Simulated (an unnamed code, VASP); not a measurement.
**ZrSe2 (1T-ZrSe2 monolayer) in two plane-wave programs**

Aim: how closely do two programs agree when they are given the same cell, functional and k mesh?

Calculated with the unnamed code; plane waves, with VASP 6.6.1 beside it; band structure at PBE with D3(BJ), spin-orbit coupling.

**1. The starting structure**

The cell holds 3 atoms: 1 Zr and 2 Se. Cell: a = 3.751 Å, b = 3.751 Å, c = 22.000 Å, α = 90.0°, β = 90.0°, γ = 120.0°. Vacuum lies along c.

**2. The unnamed code: band structure, PBE with D3(BJ), spin-orbit coupling**

The unnamed code runs on its fully relativistic PAW (standard-fr) files.

The same path points are solved in both programs, so levels can be compared one by one.

input.yaml reads:

```yaml
crystal:
  lattice:
    - [3.7511859214, 0.0, 0.0]
    - [-1.8755929607, 3.2486223022, 0.0]
    - [0.0, 0.0, 22.0]
  atoms:
    - { symbol: Zr, position: [0.0, 0.0, 0.5] }
    - { symbol: Se, position: [0.3333333333, 0.6666666667, 0.4274063467] }
    - { symbol: Se, position: [0.6666666667, 0.3333333333, 0.5725936533] }
hamiltonian:
  xc: pbe
  pseudopotentials: { kind: paw_fr }
  dispersion: d3bj
magnetization:
  noncollinear: true
  spin_orbit: true
kpoints:
  mp_grid: { grid: [9, 9, 1] }
  band_path:
    path:
      - [0.0, 0.0, 0.0]
      - [0.03846, 0.0, 0.0]
      - [0.07692, 0.0, 0.0]
      - [0.15385, 0.0, 0.0]
      - [0.19231, 0.0, 0.0]
      - [0.26923, 0.0, 0.0]
      - [0.30769, 0.0, 0.0]
      - [0.34615, 0.0, 0.0]
      - [0.42308, 0.0, 0.0]
      - [0.46154, 0.0, 0.0]
      - [0.5, 0.0, 0.0]
      - [0.48718, 0.02564, 0.0]
      - [0.47436, 0.05128, 0.0]
      - [0.44872, 0.10256, 0.0]
      - [0.4359, 0.12821, 0.0]
      - [0.41026, 0.17949, 0.0]
      - [0.39744, 0.20513, 0.0]
      - [0.37179, 0.25641, 0.0]
      - [0.35897, 0.28205, 0.0]
      - [0.34615, 0.30769, 0.0]
      - [0.33333, 0.33333, 0.0]
      - [0.30769, 0.30769, 0.0]
      - [0.25641, 0.25641, 0.0]
      - [0.23077, 0.23077, 0.0]
      - [0.20513, 0.20513, 0.0]
      - [0.15385, 0.15385, 0.0]
      - [0.12821, 0.12821, 0.0]
      - [0.07692, 0.07692, 0.0]
      - [0.05128, 0.05128, 0.0]
      - [0.0, 0.0, 0.0]
    npoints: 1
scf:
  occupations: { method: gaussian, width: 0.03 }
  n_extra_bands: 14
efield:
  axis: 3
  dipole_correction: true
  ramp_width: 0.04
output:
  forces: true
  eigenvalues: true
```

Command:

```console
dft run input.yaml --threads 4 --pin off --max-ram 9216MiB --backend cpu --events-out ev --progress --plain --runs-dir out
```

Numbers of over 12 decimals in the logs are rounded to 6 here.

The log of the run:

```text
scf.n_extra_bands = 14 over 44 filled bands (N_el = 44.0): the run solves 58 bands
Engine: dft, aarch64-unknown-linux-gnu
Pseudopotentials: kind: paw_fr
Pseudopotential: Zr, paw_fr, valence charge 12, recommended cutoff 420 eV (normal), Zr.paw#standard-fr
Pseudopotential: Se, paw_fr, valence charge 16, recommended cutoff 420 eV (normal), Se.paw#standard-fr
Functional definition: PBE
  parameter kappa = 0.804
  parameter beta = 0.066725
  exchange = pbe_x(kappa = kappa, mu = beta*pi^2/3)
  correlation = pbe_c(beta = beta)
non-collinear run that drives no moment, with spin-orbit: no starting moment large enough to seed its density (crystal.atoms[].spin), no starting occupations that ask for one, no magnetisation constraint and no magnetic field, so the semilocal B_xc is pinned to zero
Crystal: 3 atoms, lattice volume = 268.096 Å³
Basis set: ecut = 420 eV, 5269 PW (Γ), exchange–correlation on 54×54×300 points (8 copies of the dense FFT grid, shifted against one another)
Bands: 58, of which v1, the nominal top of the filled ones, is band 44 counted from 1 (43 counted from 0)
Symmetry: 6 space group operations + 6 with time reversal
k-points: 12 of 81 (time reversal used)
Projection manifold: j_resolved (fully-relativistic pseudo-atomic orbitals)
Non-local potential: Zr, projectors of the file, l = 0: 3, l = 1: 4, l = 2: 4, l = 3: 4
Non-local potential: Se, projectors of the file, l = 0: 2, l = 1: 4, l = 2: 6, l = 3: 2
PAW form: soft (Blöchl's): semilocal exchange-correlation on the pseudo side does not see the compensation charge
PAW one-centre angular grid: Zr, 590 points (default); XC on 64 Gauss nodes
PAW one-centre angular grid: Se, 590 points (default); XC on 96 Gauss nodes
Initial density: superposition of atomic densities (neutral atoms: chi_scale 0, normalization atom)
Initial wavefunctions: pseudopotential atomic-orbital guess
Functional: x = pbe(κ = 0.804, μ = 0.219515), c = pbe(β = 0.066725)
SCF iter   1: F=—  HF=-15128.541996 eV  |F-HF|=—  |Δ(HF+E_count)|=         —  Δρ=2.05e-2  dr2=1.73e0  dr2_m=0.00e0 (ungated)  ethr=3.10e-3  |M|=0.00e0 ∫|m|=0.00e0 μB  |m|>n=0.0e0 m-floor=0.0e0 τ_xc=0.0e0  β_m=0.30  p=0.000 e·Å  D=6.82e-14 V/Å  ΔV_dip=-0.00 eV  dr2_dipole=1.11e-7  V_vac-E_F(+/−)=6.46/6.46 eV  ⟨swp⟩=9.0  Hψ=3438  notcnv=0  defer=19
efield: sawtooth ramp at fractional position 0.9800 (placed from the atoms, in the widest stretch of the axis that holds none; the zero of the levels goes with the place), width 0.0400; the density the first Hamiltonian is built on has a dipole p = 0.000 e·Å; the dipole correction subtracts the counter field D = 6.82e-14 V/Å, which shifts the + side's vacuum level by -0.00 eV against the − side's; the planar-averaged density in the ramp window peaks in size at 6.4e-6 e/Å³
preconditioner: auto → Resta (q_TF=auto, 2.019 Å⁻¹)  ε∞=1.9  [insulator: Δε(μ)=0.815 eV  Ē_g=9.373 eV  σ=0.030 eV  W_gap=1.00  n_scr=44 (ndim 8)  ℏωp=9.1 eV  f_vac=0.687  D(μ)=0.00/eV (n_scr^D=0)  ε∞_Penn≈1.9  vacuum switching on, ρ_ref=6.4e-3 e/Å³]
spin=Noncollinear: Resta preconditioning applied to the charge; magnetization (m_x, m_y, m_z) channels mix plain (no charge-response kernel on spin).
SCF iter   2: F=—  HF=-15128.166482 eV  |F-HF|=—  |Δ(HF+E_count)|=   3.76e-1  Δρ=1.15e-2  dr2=4.91e-1  dr2_m=0.00e0 (ungated)  ethr=3.10e-3  |M|=0.00e0 ∫|m|=0.00e0 μB  |m|>n=0.0e0 m-floor=0.0e0 τ_xc=0.0e0  β_m=0.43  p=0.000 e·Å  D=6.15e-5 V/Å  ΔV_dip=-0.00 eV  dr2_dipole=3.21e-7  V_vac-E_F(+/−)=6.14/6.14 eV  ⟨swp⟩=2.4  Hψ=995  notcnv=0  defer=94
SCF iter   3: F=—  HF=-15128.060420 eV  |F-HF|=—  |Δ(HF+E_count)|=   1.06e-1  Δρ=5.16e-3  dr2=7.55e-2  dr2_m=0.00e0 (ungated)  ethr=1.12e-3  |M|=0.00e0 ∫|m|=0.00e0 μB  |m|>n=0.0e0 m-floor=0.0e0 τ_xc=0.0e0  β_m=0.44  p=-0.000 e·Å  D=-2.12e-4 V/Å  ΔV_dip=0.00 eV  dr2_dipole=3.54e-6  V_vac-E_F(+/−)=5.46/5.45 eV  ⟨swp⟩=2.0  Hψ=866  notcnv=0  defer=94
SCF iter   4: F=—  HF=-15128.055149 eV  |F-HF|=—  |Δ(HF+E_count)|=   5.27e-3  Δρ=2.29e-3  dr2=9.40e-3  dr2_m=0.00e0 (ungated)  ethr=1.72e-4  |M|=0.00e0 ∫|m|=0.00e0 μB  |m|>n=0.0e0 m-floor=0.0e0 τ_xc=0.0e0  β_m=0.61  p=0.000 e·Å  D=2.67e-4 V/Å  ΔV_dip=-0.01 eV  dr2_dipole=7.10e-6  V_vac-E_F(+/−)=5.35/5.35 eV  ⟨swp⟩=2.2  Hψ=824  notcnv=0  defer=94
SCF iter   5: F=—  HF=-15128.056582 eV  |F-HF|=—  |Δ(HF+E_count)|=   1.43e-3  Δρ=4.12e-4  dr2=1.63e-3  dr2_m=0.00e0 (ungated)  ethr=2.14e-5  |M|=0.00e0 ∫|m|=0.00e0 μB  |m|>n=0.0e0 m-floor=0.0e0 τ_xc=0.0e0  β_m=0.55  p=-0.002 e·Å  D=-1.51e-3 V/Å  ΔV_dip=0.03 eV  dr2_dipole=1.92e-4  V_vac-E_F(+/−)=5.25/5.22 eV  ⟨swp⟩=2.0  Hψ=868  notcnv=0  defer=94
SCF iter   6: F=—  HF=-15128.056557 eV  |F-HF|=—  |Δ(HF+E_count)|=   2.49e-5  Δρ=2.49e-4  dr2=1.04e-3  dr2_m=0.00e0 (ungated)  ethr=3.71e-6  |M|=0.00e0 ∫|m|=0.00e0 μB  |m|>n=0.0e0 m-floor=0.0e0 τ_xc=0.0e0  β_m=0.43  p=0.002 e·Å  D=1.68e-3 V/Å  ΔV_dip=-0.04 eV  dr2_dipole=2.47e-4  V_vac-E_F(+/−)=5.22/5.26 eV  ⟨swp⟩=2.1  Hψ=761  notcnv=0  defer=94
SCF iter   7: F=—  HF=-15128.056453 eV  |F-HF|=—  |Δ(HF+E_count)|=   1.05e-4  Δρ=1.19e-4  dr2=2.35e-5  dr2_m=0.00e0 (ungated)  ethr=2.36e-6  |M|=0.00e0 ∫|m|=0.00e0 μB  |m|>n=0.0e0 m-floor=0.0e0 τ_xc=0.0e0  β_m=0.64  p=0.000 e·Å  D=8.50e-5 V/Å  ΔV_dip=-0.00 eV  dr2_dipole=1.61e-7  V_vac-E_F(+/−)=5.24/5.24 eV  ⟨swp⟩=2.0  Hψ=702  notcnv=0  defer=94
SCF iter   8: F=—  HF=-15128.056494 eV  |F-HF|=—  |Δ(HF+E_count)|=   4.12e-5  Δρ=2.71e-5  dr2=5.53e-6  dr2_m=0.00e0 (ungated)  ethr=5.34e-8  |M|=0.00e0 ∫|m|=0.00e0 μB  |m|>n=0.0e0 m-floor=0.0e0 τ_xc=0.0e0  β_m=0.69  p=0.000 e·Å  D=8.27e-5 V/Å  ΔV_dip=-0.00 eV  dr2_dipole=7.85e-7  V_vac-E_F(+/−)=5.24/5.24 eV  ⟨swp⟩=2.0  Hψ=942  notcnv=0  defer=94
SCF iter   9: F=-15128.056494 eV  HF=-15128.056494 eV  |F-HF|=1.73e-8  |Δ(HF+E_count)|=   1.52e-7  Δρ=3.76e-6  dr2=4.31e-8  dr2_m=0.00e0 (ungated)  ethr=2.27e-10  |M|=0.00e0 ∫|m|=0.00e0 μB  |m|>n=0.0e0 m-floor=0.0e0 τ_xc=0.0e0  p=-0.000 e·Å  D=-4.64e-6 V/Å  ΔV_dip=0.00 eV  dr2_dipole=3.57e-11  V_vac-E_F(+/−)=5.24/5.24 eV  ⟨swp⟩=17.3  Hψ=4387  notcnv=0
SCF 1 converged in 9 iterations: F = -15128.056494 eV  dr2 = 4.31e-8
  greatest PAW one-centre occupation: 0.999 electrons in one spin orbital (limit 2), on the Se atom at site 1 (counted from 0), in its partial waves of l = 2
NSCF: frozen V_eff on 30 k-points
efield: sawtooth ramp at fractional position 0.9800 (kept from the solve that this one continues, or follows in the run), width 0.0400; the density the first Hamiltonian is built on has a dipole p = -0.000 e·Å; the dipole correction subtracts the counter field D = -4.64e-6 V/Å, which shifts the + side's vacuum level by +0.00 eV against the − side's; the planar-averaged density in the ramp window peaks in size at 6.2e-6 e/Å³
SCF converged after 9 iterations
Magnetization: |M| = 0.0000 μB,  M = (+0.0000, +0.0000, +0.0000) μB
Absolute magnetization: 0.0000 μB (∫|m|)
  site 0: m = (+0.0000, +0.0000, +0.0000) μB, |m| = 0.0000 μB  (R = 1.11 Å)
  site 1: m = (+0.0000, +0.0000, +0.0000) μB, |m| = 0.0000 μB  (R = 1.11 Å)
  site 2: m = (+0.0000, +0.0000, +0.0000) μB, |m| = 0.0000 μB  (R = 1.11 Å)
Free energy (F): -15128.056494 eV
Harris-Foulkes:  -15128.056494 eV  (|F-HF|=1.73e-8)
Internal energy: -15128.056494 eV  (E = F + TS)
E sigma→0 (E₀):  -15128.056494 eV
Fermi energy:    -1.138274 eV
Dipole field:    D = -0.000012 V/Å  (p = -0.000017 e·Å, saw-weighted, corrected)
Work function:   Φ+ = 5.2364 eV   Φ− = 5.2361 eV
Levels:          The Fermi level and band energies are counted from a zero that moves with the ramp; work functions are not
--- Per-component energies (eV) ---
  E_band       = -1341.555373
  E_kinetic    = 570.251247
  E_local      = -36995.068583  (includes V_loc(G=0)·N_el)
  E_nonlocal   = -1113.583440
  E_hartree    = 18113.071288
  E_xc         = -371.067889
  E_vxc        = -388.456555  (∫ρ·V_xc dr)
  E_paw        = -6776.924269  (= ΣΔE_a)
  E_vpaw       = 359.176482  (= ΣTr[D̂ρ^β])
  E_aug_tail   = -0.001163  (compensation charges beyond the density's cutoff)
  E_efield     = 0.000000  (sawtooth field / dipole correction)
  E_vefield    = 0.000000  (∫n·V_field dr)
  E_ewald      = 11446.086821
  E_disp       = -0.820506  (pairwise vdW)
  E_smearing   = -0.000000  (= −TS)
  E_closure    = -0.000000  (closes the sum)
  Σ components = -15128.056494   (vs F -15128.056494, Δ=0.00e0)
--- Forces (eV/Å), atoms counted from 1 ---
  atom   1  Zr    -0.00000000    -0.00000000    -0.00000282
  atom   2  Se     0.00000000    -0.00000000     0.01854423
  atom   3  Se     0.00000000     0.00000000    -0.01851963
  max |Σ_I F_I| component: 2.18e-5 eV/Å
--- Band table (eV; the first three rows and the last of 12) ---
  k-point 0: bands = [... 40 lower, -1.5388, -1.5388, -1.2496, -1.2496, -0.3161, -0.3161, -0.3077, -0.3077, ... 10 higher]
  k-point 1: bands = [... 40 lower, -2.2451, -2.2450, -1.7780, -1.7780, -0.2689, -0.2689, 0.1353, 0.1353, ... 10 higher]
  k-point 2: bands = [... 40 lower, -2.3837, -2.3837, -2.1567, -2.1567, -0.5467, -0.5467, 0.7034, 0.7034, ... 10 higher]
  k-point 11: bands = [... 40 lower, -3.6184, -3.6184, -3.4517, -3.4517, 0.4984, 0.4984, 0.9446, 0.9447, ... 10 higher]
```

It took 33 s on 4 threads of Arm Neoverse V1, shared host; peak memory 1.5 GiB.

In the SCF lines HF is the Harris–Foulkes energy and dr2 the Hartree energy of the density residual, in eV; the loop may stop once dr2 is under the threshold and the program's other checks hold. Hψ counts applications of the Hamiltonian.

**3. VASP: band structure, PBE with D3(BJ), spin-orbit coupling**

The same cell, functional, mesh and smearing now go to VASP, with its own data sets and cutoff.

Lines of VASP's logs that name or quote its potential files are left out.

INCAR reads:

```
SYSTEM = ZrSe2
PREC = Normal
ENCUT = 350
EDIFF = 1E-06
NELM = 120
ISMEAR = 0
SIGMA = 0.03
LREAL = .FALSE.
ALGO = Fast
GGA = PE
IVDW = 12
LNONCOLLINEAR = .TRUE.
MAGMOM = 0 0 0 0 0 0 0 0 0
NBANDS = 36
GGA_COMPAT = .FALSE.
LASPH = .TRUE.
LSORBIT = .TRUE.
LMAXMIX = 4
LWAVE = .FALSE.
LCHARG = .FALSE.
KPAR = 4
IDIPOL = 3
LDIPOL = .TRUE.
DIPOL = 0.5 0.5 0.5
```

POSCAR reads:

```
ZrSe2
1.0
    3.7511859214      0.0000000000      0.0000000000
   -1.8755929607      3.2486223022      0.0000000000
    0.0000000000      0.0000000000     22.0000000000
Zr Se
1 2
Direct
    0.0000000000      0.0000000000      0.5000000000
    0.3333333333      0.6666666667      0.4274063467
    0.6666666667      0.3333333333      0.5725936533
```

KPOINTS reads:

```
Automatic mesh
0
Gamma
9 9 1
0 0 0
```

KPOINTS_OPT reads:

```
Line mode
14
Line-mode
Reciprocal
  0.00000000   0.00000000   0.00000000 GAMMA
  0.50000000   0.00000000   0.00000000 M

  0.50000000   0.00000000   0.00000000 M
  0.33333333   0.33333333   0.00000000 K

  0.33333333   0.33333333   0.00000000 K
  0.00000000   0.00000000   0.00000000 GAMMA
```

Potentials, in the order of the species: Zr_sv and Se (PBE family, release 64).

Command:

```console
mpirun -np 4 vasp_ncl
```

The log of the run:

```text
[banner, memory and clock lines left out]
running    4 mpi-ranks, on    1 nodes
 distrk:  each k-point on    1 cores,    4 groups
 distr:  one band on    1 cores,    1 groups

 POSCAR found type information on POSCAR ZrSe
 POSCAR found :  2 types and       3 ions
 LDA part: xc-table for (Slater+PW92), standard interpolation
 POSCAR, INCAR and KPOINTS ok, starting setup
 FFT: planning ... GRIDC
 FFT: planning ... GRID_SOFT
 FFT: planning ... GRID
 WAVECAR not read
 entering main loop
       N       E                     dE             d eps       ncg     rms          rms(c)
DAV:   1     0.164653081499E+03    0.16465E+03   -0.83787E+03  1064   0.752E+02
DAV:   2    -0.472147638604E+00   -0.16513E+03   -0.15955E+03  1228   0.214E+02
DAV:   3    -0.201740807234E+02   -0.19702E+02   -0.19533E+02  1332   0.659E+01
DAV:   4    -0.212789205095E+02   -0.11048E+01   -0.10997E+01  1344   0.144E+01
DAV:   5    -0.213072519103E+02   -0.28331E-01   -0.28320E-01  1276   0.190E+00    0.137E+01
RMM:   6    -0.197210989219E+02    0.15862E+01   -0.31520E+00  1010   0.924E+00    0.563E+00
RMM:   7    -0.196864272170E+02    0.34672E-01   -0.93486E-01  1189   0.437E+00    0.191E+00
RMM:   8    -0.196819830129E+02    0.44442E-02   -0.20437E-01  1325   0.230E+00    0.793E-01
RMM:   9    -0.196853127782E+02   -0.33298E-02   -0.73299E-02  1471   0.108E+00    0.378E-01
RMM:  10    -0.196867634360E+02   -0.14507E-02   -0.28829E-02  1460   0.707E-01    0.246E-01
RMM:  11    -0.196874656694E+02   -0.70223E-03   -0.11765E-02  1370   0.594E-01    0.200E-01
RMM:  12    -0.196869270650E+02    0.53860E-03   -0.73742E-03  1372   0.416E-01    0.879E-02
RMM:  13    -0.196871537467E+02   -0.22668E-03   -0.27520E-03  1508   0.267E-01    0.379E-02
RMM:  14    -0.196874902973E+02   -0.33655E-03   -0.14441E-03  1565   0.158E-01    0.176E-02
RMM:  15    -0.196877460048E+02   -0.25571E-03   -0.55342E-04  1590   0.899E-02    0.873E-03
RMM:  16    -0.196878531937E+02   -0.10719E-03   -0.25219E-04  1569   0.588E-02    0.101E-02
WARNING in EDDRMM: call to ZHEGV failed, returncode =   6  3     15
RMM:  17    -0.196879662931E+02   -0.11310E-03   -0.99378E-05  1589   0.431E-02    0.522E-03
RMM:  18    -0.196880325050E+02   -0.66212E-04   -0.55528E-05  1498   0.288E-02    0.439E-03
RMM:  19    -0.196880604347E+02   -0.27930E-04   -0.23905E-05  1441   0.205E-02    0.299E-03
RMM:  20    -0.196880800097E+02   -0.19575E-04   -0.11424E-05  1356   0.147E-02    0.511E-03
RMM:  21    -0.196880899869E+02   -0.99773E-05   -0.59649E-06  1311   0.126E-02    0.416E-04
RMM:  22    -0.196880911000E+02   -0.11131E-05   -0.25532E-06  1057   0.811E-03    0.520E-04
RMM:  23    -0.196880917962E+02   -0.69619E-06   -0.14715E-06   967   0.661E-03
   1 F= -.20508512E+02 E0= -.20508512E+02  d E =-.545176E-09  mag=     0.0000    -0.0000     0.0000
 Start KPOINTS_OPT (optional k-point list driver)
k-point batch [1-12\42]
       N       E                     dE             ncg
DAV:   1    -0.274838138584E+04   -0.52835E+04     1112
DAV:   2    -0.460021042750E+04   -0.18518E+04     1172
DAV:   3    -0.483202308148E+04   -0.23181E+03     1332
DAV:   4    -0.484745435552E+04   -0.15431E+02     1392
DAV:   5    -0.484788875886E+04   -0.43440E+00     1288
DAV:   6    -0.484789413667E+04   -0.53778E-02     1216
DAV:   7    -0.484789429954E+04   -0.16287E-03     1348
DAV:   8    -0.484789430486E+04   -0.53206E-05     1132
DAV:   9    -0.484789430499E+04   -0.13095E-06      828
[...]
k-point batch [37-42\42]
       N       E                     dE             ncg
DAV:   1     0.168193088659E+04   -0.15141E+04      520
DAV:   2     0.600487027813E+03   -0.10814E+04      540
DAV:   3     0.459036368621E+03   -0.14145E+03      632
DAV:   4     0.446761009252E+03   -0.12275E+02      712
DAV:   5     0.446338584784E+03   -0.42242E+00      636
DAV:   6     0.446332082322E+03   -0.65025E-02      636
DAV:   7     0.446331911659E+03   -0.17066E-03      676
DAV:   8     0.446331906141E+03   -0.55181E-05      632
DAV:   9     0.446331905998E+03   -0.14303E-06      428
```

[end of part 1 of 2]

[Lines on the potential files, build, host, timing and source positions are cut from VASP's logs without a mark.]

[Logs are printed without paths, hosts, clocks, repeated set-up lines and the standing remarks that a program may print on its own settings, such as how far it seeks lower states.]

[Hosts, paths, dates, database ids (printed as entryN), source tags and the programs' standing remarks are cut or masked in the printed files.]
